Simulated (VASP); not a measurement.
# TePd: single point with LDA+U

Crystal: TePd.

```
Pd Te
1.0
     4.03477    0.00000    0.00000
    -2.01739    3.49422    0.00000
     0.00000    0.00000    3.93774
Pd Te
1 1
Direct
  0.00000 0.00000 0.00000
  0.66667 0.33333 0.50000
```

Measurements of this composition are mostly on another form, of space group No. 194.

| Quantity | Value |
| --- | --- |
| Program | VASP 6.6.1 |
| Task | single point |
| Functional | LDA |
| Potentials or basis | VASP PAW LDA potentials, release 64 (Pd, Te) |
| Cutoff | 520 eV |
| k mesh | 5 × 5 × 5 |
| Occupations | gaussian, width 0.05 eV |
| Spin | no spin polarisation |
| Hubbard terms | Pd d U = 4 eV |
| Further INCAR settings | ALGO = Fast; EDIFF = 1e-06; NBANDS = 15 |

```json
{"Pressure": "-16.6 GPa", "Band gap on the k mesh": "none (metal or under the smearing width)"}
```

Stress tensor (GPa, compression positive):
```
-14.74   0.00   0.00
  0.00 -14.74   0.00
  0.00   0.00 -20.45
```

Levels at points of the mesh, in eV from the Fermi level:
```tsv
k point	band 6	band 7	band 8	band 9	band 10	band 11
(0.00, 0.00, 0.00)	-2.08	-0.74	0.87	0.87	2.06	6.38
```

Eigenvalues of the final occupation matrices:
| site | spin | trace | eigenvalues |
| --- | --- | --- | --- |
| site 1 d | 1 | 4.50 | 0.85 0.85 0.93 0.93 0.95 |
| site 1 d | 2 | 4.50 | 0.85 0.85 0.93 0.93 0.95 |

Wall time 10 s on 1 thread of Intel(R) Xeon(R) Platinum 8375C CPU @ 2.90GHz (Ice Lake), with other jobs on the host, peak memory 0.14 GiB.

Caveat: U without spin polarisation on a metal has little footing; the U is typed as a test and isn't derived for this compound. Spin-orbit coupling is left out, which matters for the levels of Te.
